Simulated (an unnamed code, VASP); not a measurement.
# NbZn2 (Zn-Nb-Zn stack, (100) layers) in two plane-wave programs

Aim: how closely do two programs agree when they are given the same cell, functional and k mesh? Of the first pair: The structure shown is the end of the unnamed-code relaxation below.

Method: plane waves, with VASP 6.6.1 beside it; PBEsol, in the unnamed code.

## 1. Starting point

The cell holds 3 atoms: 2 Zn and 1 Nb. Cell: a = 2.781 Å, b = 2.781 Å, c = 32.115 Å, α = 90.0°, β = 90.0°, γ = 90.0°. It derives from NbZn2. Vacuum lies along c.

## 2. The unnamed code: relaxation, PBEsol

The unnamed code runs on its default PAW (the set named soft_2) files.

This run makes the geometry at which the two programs are then compared.

Input file input.yaml:

```yaml
crystal:
  lattice:
    - [2.8135322801, 0.0, 0.0]
    - [0.0, 2.8135322801, 0.0]
    - [0.0, 0.0, 32.1154791709]
  atoms:
    - { symbol: Zn, position: [0.0, 0.0, 0.1774590159] }
    - { symbol: Nb, position: [0.5, 0.5, 0.2359880717] }
    - { symbol: Zn, position: [0.0, 0.0, 0.2945171275] }
  periodic: [true, true, false]
kpoints:
  mp_grid: { grid: [10, 10, 1] }
hamiltonian:
  xc: pbesol
scf:
  occupations: { method: gaussian, width: 0.1 }
output:
  forces: true
  stress: true
  eigenvalues: true
  write_density: true
  write_potential: true
  elf: true
  volumetric_format: npy
relax:
  adjacent_minimum: "off"
  f_tol: 0.005
  max_steps: 80
  cell: { stress_2d_tol: 0.02 }
```

Command:

```console
dft run input.yaml --threads 4 --pin off --max-ram 8192MiB --backend cpu --events-out ev --progress --plain --runs-dir out
```

Numbers of over 12 decimals in the logs are rounded to 6 here.

The program printed:

```text
Engine: dft, aarch64-unknown-linux-gnu
Pseudopotentials: kind: paw
Pseudopotential: Zn, paw, valence charge 12, recommended cutoff 420 eV (normal), Zn.paw
Pseudopotential: Nb, paw, valence charge 13, recommended cutoff 420 eV (normal), Nb.paw
Functional definition: PBEsol
  exchange = pbesol_x
  correlation = pbesol_c
Crystal: 3 atoms, lattice volume = 254.225 Å³
Basis set: ecut = 420 eV, 5031 PW (Γ), exchange–correlation on 40×40×432 points (8 copies of the dense FFT grid, shifted against one another)
Bands: 23, of which v1, the nominal top of the filled ones, is band 19 counted from 1 (18 counted from 0)
Symmetry: 16 space group operations
Space group: P4/mmm (ITA 123), of the structure as read, at distance tolerance 6.3e-5 Å
k-points: 21 of 100
Non-local potential: Zn, projectors of the file, l = 0: 2, l = 1: 2, l = 2: 3, l = 3: 1
Non-local potential: Nb, projectors of the file, l = 0: 3, l = 1: 2, l = 2: 2, l = 3: 1
PAW form: soft (Blöchl's): semilocal exchange-correlation on the pseudo side does not see the compensation charge
PAW frozen core: Zn, regenerated for the run's functional, and the local potential with it (the file was generated under x = pbe(κ = 0.804, μ = 0.219515), c = pbe(β = 0.066725))
PAW frozen core: Nb, regenerated for the run's functional, and the local potential with it (the file was generated under x = pbe(κ = 0.804, μ = 0.219515), c = pbe(β = 0.066725))
PAW one-centre angular grid: Zn, 590 points (default); XC on 64 Gauss nodes
PAW one-centre angular grid: Nb, 590 points (default); XC on 64 Gauss nodes
Initial density: superposition of atomic densities (neutral atoms: chi_scale 0, normalization atom), corrected by the library's trained network
Initial wavefunctions: pseudopotential atomic-orbital guess
Functional: x = pbesol(κ = 0.804, μ = 0.123457), c = pbesol(β = 0.046)
SCF iter   1: F=—  HF=-11056.257244 eV  |F-HF|=—  |Δ(HF+E_count)|=         —  Δρ=3.11e-3  dr2=9.28e-2  ethr=1.77e-3  ⟨swp⟩=15.4  Hψ=4310  notcnv=0
preconditioner: auto → LDOS  [insulator: Δε(μ)=0.195 eV  Ē_g=8.035 eV  σ=0.100 eV  W_gap=0.64  n_scr=20 (ndim 8)  ℏωp=12.5 eV  f_vac=0.754  D(μ)=1.02/eV (n_scr^D=8)  ε∞_Penn≈3.4  β→1.0]
SCF iter   2: F=—  HF=-11056.258138 eV  |F-HF|=—  |Δ(HF+E_count)|=   8.94e-4  Δρ=3.82e-3  dr2=6.27e-2  ethr=2.51e-4  ⟨swp⟩=3.5  Hψ=1411  notcnv=0  defer=8
SCF iter   3: F=—  HF=-11056.244653 eV  |F-HF|=—  |Δ(HF+E_count)|=   1.35e-2  Δρ=1.30e-3  dr2=2.77e-3  ethr=1.70e-4  ⟨swp⟩=2.2  Hψ=872  notcnv=0  defer=8
SCF iter   4: F=—  HF=-11056.243709 eV  |F-HF|=—  |Δ(HF+E_count)|=   9.44e-4  Δρ=3.79e-4  dr2=4.42e-4  ethr=7.49e-6  ⟨swp⟩=3.6  Hψ=1392  notcnv=0  defer=7
SCF iter   5: F=—  HF=-11056.243681 eV  |F-HF|=—  |Δ(HF+E_count)|=   2.82e-5  Δρ=1.29e-4  dr2=5.05e-5  ethr=1.19e-6  ⟨swp⟩=3.0  Hψ=1021  notcnv=0  defer=7
SCF iter   6: F=—  HF=-11056.243655 eV  |F-HF|=—  |Δ(HF+E_count)|=   2.62e-5  Δρ=3.93e-5  dr2=3.11e-6  ethr=1.37e-7  ⟨swp⟩=3.1  Hψ=1017  notcnv=0  defer=7
SCF iter   7: F=—  HF=-11056.243658 eV  |F-HF|=—  |Δ(HF+E_count)|=   3.27e-6  Δρ=8.23e-6  dr2=1.41e-7  ethr=8.41e-9  ⟨swp⟩=3.5  Hψ=1160  notcnv=0  defer=7
iter 8 did not close the SCF: its close was put off until two iterations running show no level that it waits for move by more than its bar (scf_convergence_deferred on its scf_iter line)
SCF iter   8: F=-11056.243658 eV  HF=-11056.243658 eV  |F-HF|=2.22e-8  |Δ(HF+E_count)|=   7.79e-8  Δρ=1.94e-6  dr2=5.27e-9  ethr=2.70e-10  ⟨swp⟩=20.5  Hψ=5651  notcnv=0
SCF iter   9: F=-11056.243658 eV  HF=-11056.243658 eV  |F-HF|=2.38e-9  |Δ(HF+E_count)|=   2.18e-8  Δρ=3.29e-7  dr2=1.40e-10  ethr=1.42e-11  ⟨swp⟩=9.8  Hψ=4172  notcnv=0
SCF 1 converged in 9 iterations: F = -11056.243658 eV  dr2 = 1.40e-10
  greatest PAW one-centre occupation: 0.998 electrons in one spin orbital (limit 2), on the Nb atom at site 1 (counted from 0), in its partial waves of l = 0
relax step   1: F+E_penalty+E_count = -11056.24365836 eV  Δ(F+E_penalty+E_count) = +0.000e0 eV  max|allowed force component| = 7.666e-2 eV/Å  Δτ_max = 0.0000 Å  P = -0.851 N/m  Ω = 254.225 Å³  fix = [c, alpha, beta]  reactions: c +0.000 N/m  (9 SCF iters, dr2 threshold 1.00e-7 eV, accepted)
[...]
relax step   2: F+E_penalty+E_count = -11056.25141401 eV  Δ(F+E_penalty+E_count) = -7.756e-3 eV  max|allowed force component| = 9.525e-3 eV/Å  Δτ_max = 0.0322 Å  P = -0.545 N/m  Ω = 250.456 Å³  energy of the carried Pulay correction = +3.124e-4 eV  fix = [c, alpha, beta]  reactions: c +0.000 N/m  (6 SCF iters, dr2 threshold 3.00e-7 eV, accepted)
[...]
relax step   3: F+E_penalty+E_count = -11056.25237803 eV  Δ(F+E_penalty+E_count) = -9.640e-4 eV  max|allowed force component| = 2.341e-2 eV/Å  Δτ_max = 0.0084 Å  P = +0.370 N/m  Ω = 247.316 Å³  energy of the carried Pulay correction = +5.763e-4 eV  fix = [c, alpha, beta]  reactions: c +0.000 N/m  (6 SCF iters, dr2 threshold 3.00e-7 eV, accepted)
[...]
relax step   4: F+E_penalty+E_count = -11056.25264425 eV  Δ(F+E_penalty+E_count) = -2.662e-4 eV  max|allowed force component| = 2.764e-3 eV/Å  Δτ_max = 0.0003 Å  P = -0.015 N/m  Ω = 248.368 Å³  energy of the carried Pulay correction = +4.876e-4 eV  fix = [c, alpha, beta]  reactions: c +0.000 N/m  (5 SCF iters, dr2 threshold 1.80e-7 eV, accepted)
[...]
relax step   5: F+E_penalty+E_count = -11056.25219273 eV  Δ(F+E_penalty+E_count) = +4.515e-4 eV  max|allowed force component| = 2.700e-3 eV/Å  Δτ_max = 0.0000 Å  P = -0.020 N/m  Ω = 248.368 Å³  fix = [c, alpha, beta]  reactions: c +0.000 N/m  stress off target by 1.98e-2 N/m on what of the cell is left free  SCF on the basis re-selected at this cell (its energy is not comparable with the rows above)  (8 SCF iters)
basis re-selected at this cell: Δ(F+E_penalty+E_count) = +4.515e-4 eV, ΔP = -0.005 N/m vs the last step (what re-selecting the basis moved, of the pressure what is left beyond the Pulay correction that the steps carried, after the strain that the cell walked since its last selection, with what the two solves' SCF thresholds leave and, on support functions, any second-order correction that the steps lacked; it is no m [...]
SCF converged after 8 iterations
Free energy (F): -11056.252193 eV
Harris-Foulkes:  -11056.252193 eV  (|F-HF|=1.27e-10)
Internal energy: -11056.245909 eV  (E = F + TS)
E sigma→0 (E₀):  -11056.249051 eV
Entropy (-TS):   -0.006284 eV (-2.095 meV/atom)
Fermi energy:    -3.828916 eV
--- Per-component energies (eV) ---
  E_band       = -601.484750
  E_kinetic    = 658.574316
  E_local      = -102906.039626  (includes V_loc(G=0)·N_el)
  E_nonlocal   = 1345.602221
  E_hartree    = 50754.407425
  E_xc         = -446.578056
  E_vxc        = -318.286033  (∫ρ·V_xc dr)
  E_paw        = -6593.108727  (= ΣΔE_a)
  E_vpaw       = -890.149918  (= ΣTr[D̂ρ^β])
  E_aug_tail   = -0.000708  (compensation charges beyond the density's cutoff)
  E_ewald      = 46129.113827
  E_core_change = 1.783419  (= ΣΔE_core)
  E_smearing   = -0.006284  (= −TS)
  E_closure    = 0.000000  (closes the sum)
  Σ components = -11056.252193   (vs F -11056.252193, Δ=0.00e0)
--- Forces (eV/Å), atoms counted from 1 ---
  atom   1  Zn    -0.00000000     0.00000000     0.00269971
  atom   2  Nb     0.00000000    -0.00000000     0.00000000
  atom   3  Zn    -0.00000000     0.00000000    -0.00269971
  max |Σ_I F_I| component: 4.34e-19 eV/Å
--- 2D stress c σ (N/m, compression-positive) ---
       -0.019784       0.000000       0.000000
        0.000000      -0.019784       0.000000
        0.000000       0.000000       0.000000
  P = ½ c Tr σ = -0.0198 N/m
--- Band table (eV; the first three rows and the last of 21) ---
  k-point 0: bands = [... 15 lower, -9.8673, -7.0560, -6.1371, -3.5852, -3.3261, -1.3784, -1.3784, -0.1223]
  k-point 1: bands = [... 15 lower, -9.7947, -6.8342, -5.8995, -3.5677, -3.4307, -1.3619 (-1.3619°), -1.3075, 0.0660]
  k-point 2: bands = [... 15 lower, -9.5305, -6.3318, -5.1691, -4.1638, -3.0090, -1.1210 (-1.1210°), -1.1183, -0.4643]
  k-point 20: bands = [... 15 lower, -5.6794, -5.6794, -2.1734, -2.0471, -2.0471, -0.9397, 0.8125, 1.7209]
  ° read free of the cell's end (the report's vacuum.weakly_bound_levels)
--- Relaxed structure (4 steps of the walk, 4 accepted, 1 SCFs on fresh bases) ---
  F+E_penalty+E_count = -11056.25219273 eV   max|allowed force component| = 2.700e-3 eV/Å   (the final SCF, on the basis selected at the relaxed cell)
  cell:  # Å, volume = 248.3676 Å³
    - [2.780931, 0, 0.0]
    - [0, 2.780931, 0.0]
    - [0.0, 0.0, 32.1154791709]
  atoms:
    - { symbol: Zn, position: [0, 0, 0.176202] }
    - { symbol: Nb, position: [0.5, 0.5, 0.235988] }
    - { symbol: Zn, position: [0, 0, 0.295774] }
```

Wall time 15 s (4 threads of Arm Neoverse V1, shared host); peak memory 0.61 GiB.

The column dr2 measures how far the density is from self-consistency, as an energy; F and HF (Harris–Foulkes) agree once it is small.

## 3. VASP: single point, PBEsol, relaxed cell, pair 1

The same cell, functional, mesh and smearing now go to VASP, with its own data sets.

Lines of VASP's logs that name or quote its potential files are left out.

Input file INCAR:

```
  ALGO = Normal
  DIPOL = 0.5 0.5 0.236
  EDIFF = 1E-6
  ENCUT = 520
  GGA = PS
  IDIPOL = 3
  ISIF = 2
  ISMEAR = 0
  LASPH = T
  LCHARG = F
  LDIPOL = T
  LREAL = F
  LWAVE = F
  NBANDS = 26
  NELM = 60
  PREC = Accurate
  SIGMA = 0.1
```

Input file POSCAR:

```
NbZn2
1.0
    2.7809310743      0.0000000000      0.0000000000
    0.0000000000      2.7809310743      0.0000000000
    0.0000000000      0.0000000000     32.1154791709
Zn Nb
2 1
Direct
    0.0000000000      0.0000000000      0.1762021425
    0.0000000000      0.0000000000      0.2957740009
    0.5000000000      0.5000000000      0.2359880717
```

Input file KPOINTS:

```
k-points
0
Gamma
  10 10 1
```

The projector-augmented-wave data sets are Zn and Nb_sv (PBE family, release 64).

Command:

```console
mpirun -np 1 vasp_std > vasp.out
```

The program printed:

```text
[banner, memory and clock lines left out]
POSCAR found type information on POSCAR ZnNb
 POSCAR found :  2 types and       3 ions
|                                                                             |
|                                                                             |
|     You enforced a specific xc type in the INCAR file but a different       |
|     [... a line on the potential file left out ...]
|     I HOPE YOU KNOW WHAT YOU ARE DOING!                                     |
|                                                                             |

 LDA part: xc-table for (Slater+PW92), standard interpolation
 POSCAR, INCAR and KPOINTS ok, starting setup
 FFT: planning ... GRIDC
 FFT: planning ... GRID_SOFT
 FFT: planning ... GRID
 WAVECAR not read
 entering main loop
N       E                     dE             d eps       ncg     rms          rms(c)
DAV:   1     0.285450798085E+03    0.28545E+03   -0.16957E+04  1172   0.122E+03
DAV:   2     0.124340216206E+02   -0.27302E+03   -0.26689E+03  1266   0.343E+02
DAV:   3    -0.132954353216E+02   -0.25729E+02   -0.25014E+02  1784   0.105E+02
DAV:   4    -0.147185856143E+02   -0.14232E+01   -0.14147E+01  1626   0.197E+01
DAV:   5    -0.147954289658E+02   -0.76843E-01   -0.76774E-01  1632   0.373E+00    0.895E+00
DAV:   6    -0.133469818867E+02    0.14484E+01   -0.56466E+00  1346   0.363E+01    0.511E+00
DAV:   7    -0.131513618216E+02    0.19562E+00   -0.16126E+00  1542   0.136E+01    0.132E+00
DAV:   8    -0.131164292179E+02    0.34933E-01   -0.31901E-01  1502   0.525E+00    0.880E-01
DAV:   9    -0.131143069589E+02    0.21223E-02   -0.36574E-02  1478   0.171E+00    0.155E-01
DAV:  10    -0.131128927928E+02    0.14142E-02   -0.82726E-03  1438   0.547E-01    0.548E-02
DAV:  11    -0.131132757294E+02   -0.38294E-03   -0.80392E-04  1322   0.174E-01    0.500E-02
DAV:  12    -0.131140480285E+02   -0.77230E-03   -0.62721E-04  1228   0.170E-01    0.395E-02
DAV:  13    -0.131141640270E+02   -0.11600E-03   -0.10895E-04  1426   0.615E-02    0.214E-02
DAV:  14    -0.131147567433E+02   -0.59272E-03   -0.18642E-04  1230   0.534E-02    0.960E-03
DAV:  15    -0.131148496951E+02   -0.92952E-04   -0.97053E-06  1202   0.200E-02    0.552E-03
DAV:  16    -0.131150414731E+02   -0.19178E-03   -0.15229E-05  1090   0.137E-02    0.427E-03
DAV:  17    -0.131150665359E+02   -0.25063E-04   -0.12829E-06  1020   0.819E-03    0.165E-03
DAV:  18    -0.131150955699E+02   -0.29034E-04   -0.95520E-07   894   0.487E-03    0.613E-04
DAV:  19    -0.131151008545E+02   -0.52846E-05   -0.10439E-07   966   0.273E-03    0.429E-04
DAV:  20    -0.131151062441E+02   -0.53896E-05   -0.78893E-08   846   0.132E-03    0.175E-04
DAV:  21    -0.131151078912E+02   -0.16471E-05   -0.37966E-08   864   0.829E-04    0.101E-04
DAV:  22    -0.131151082128E+02   -0.32163E-06   -0.55738E-09   830   0.541E-04
   1 F= -.13115108E+02 E0= -.13111975E+02  d E =-.626626E-02
```

(Continued in part 2 of 2.)

[Lines on the potential files, build, host, timing and source positions are cut from VASP's logs without a mark.]

[Logs are printed without paths, hosts, clocks, repeated set-up lines and the standing remarks that a program may print on its own settings, such as how far it seeks lower states.]

[Hosts, paths, dates, database ids (printed as entryN), source tags and the programs' standing remarks are cut or masked in the printed files.]

[VASP runs that did not converge can be left out without a line of their own.]
